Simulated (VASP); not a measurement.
These are PBE GGA, VASP's PBE PAW potentials (set 64) (plane waves; VASP) values and carry that method's errors.

VASP ran on this input.

KPOINTS:
```
Automatic mesh
0
Gamma
 10 10 10
```

**INCAR**
```
SYSTEM=Ca
PREC=Accurate; ENCUT=480; LREAL=.False.
LASPH=.True.
EDIFF=1E-7; NELM=100; ALGO=Normal
ISMEAR=1; SIGMA=0.1
GGA=PE
ISIF=2
LWAVE=.False.; LCHARG=.False.
```

### POSCAR
```
Ca
1
    0.0000000000     2.7488200074     2.7488200074
    2.7626331733    -0.0138131659     2.7626331733
    2.7626331733     2.7626331733    -0.0138131659
Ca
1
Direct
  0.0000000000   0.0000000000   0.0000000000
```

POTCAR, in this order: Ca_sv (PBE.64 set). Program: vasp_std.

Output

### OSZICAR
```
       N       E                     dE             d eps       ncg     rms          rms(c)
DAV:   1     0.601339608125E+02    0.60134E+02   -0.49684E+03  3078   0.949E+02
DAV:   2    -0.678613291991E+00   -0.60813E+02   -0.60558E+02  3183   0.223E+02
DAV:   3    -0.189445942638E+01   -0.12158E+01   -0.12037E+01  4806   0.335E+01
DAV:   4    -0.193993584378E+01   -0.45476E-01   -0.45456E-01  4517   0.491E+00
DAV:   5    -0.194102905470E+01   -0.10932E-02   -0.10925E-02  5088   0.455E-01    0.222E+00
DAV:   6    -0.193343606492E+01    0.75930E-02   -0.11697E-02  4055   0.137E+00    0.135E+00
DAV:   7    -0.193127036189E+01    0.21657E-02   -0.17032E-02  3970   0.181E+00    0.104E-01
DAV:   8    -0.193085539006E+01    0.41497E-03   -0.21220E-03  3798   0.489E-01    0.207E-02
DAV:   9    -0.193086713439E+01   -0.11744E-04   -0.11637E-04  4669   0.881E-02    0.534E-03
DAV:  10    -0.193086755435E+01   -0.41996E-06   -0.69980E-06  4412   0.295E-02    0.955E-04
DAV:  11    -0.193086687927E+01    0.67508E-06   -0.34900E-07  5023   0.632E-03    0.375E-04
DAV:  12    -0.193086676885E+01    0.11041E-06   -0.21058E-08  2302   0.112E-03    0.108E-04
DAV:  13    -0.193086680834E+01   -0.39491E-07   -0.96944E-09  2119   0.720E-04
   1 F= -.19308668E+01 E0= -.19309083E+01  d E =0.124570E-03
```

OUTCAR:
```
------------------------ aborting loop because EDIFF is reached ----------------------------------------
  FORCE on cell =-STRESS in cart. coord.  units (eV):
  Direction    XX          YY          ZZ          XY          YZ          ZX
  --------------------------------------------------------------------------------------
  Total        0.0051055      0.0068655      0.0068655     -0.0000000      0.0410315      0.0000000
  in kB        0.1939801      0.2608528      0.2608528     -0.0000000      1.5589732      0.0000000
  external PRESSURE =       0.2385619 kB  Pullay stress =       0.0000000 kB
  volume of cell :       42.17
      direct lattice vectors                 reciprocal lattice vectors
     0.000000000  2.748820007  2.748820007    -0.180986750  0.181896231  0.181896231
     2.762633173 -0.013813166  2.762633173     0.180986750 -0.180086319  0.180086319
     2.762633173  2.762633173 -0.013813166     0.180986750  0.180086319 -0.180086319
 POSITION                                       TOTAL-FORCE (eV/Angst)
 -----------------------------------------------------------------------------------
      0.00000      0.00000      0.00000        -0.000000      0.000000     -0.000000
 -----------------------------------------------------------------------------------
    total drift:                               -0.000000     -0.000000     -0.000000
  FREE ENERGIE OF THE ION-ELECTRON SYSTEM (eV)
  ---------------------------------------------------
  free  energy   TOTEN  =        -1.9308668083 eV

  energy  without entropy=       -1.9309913780  energy(sigma->0) =       -1.93090833
```
(Selected blocks of OUTCAR.)

The compound is Ca in the fcc structure. This cell was strained or had an atom moved on purpose.
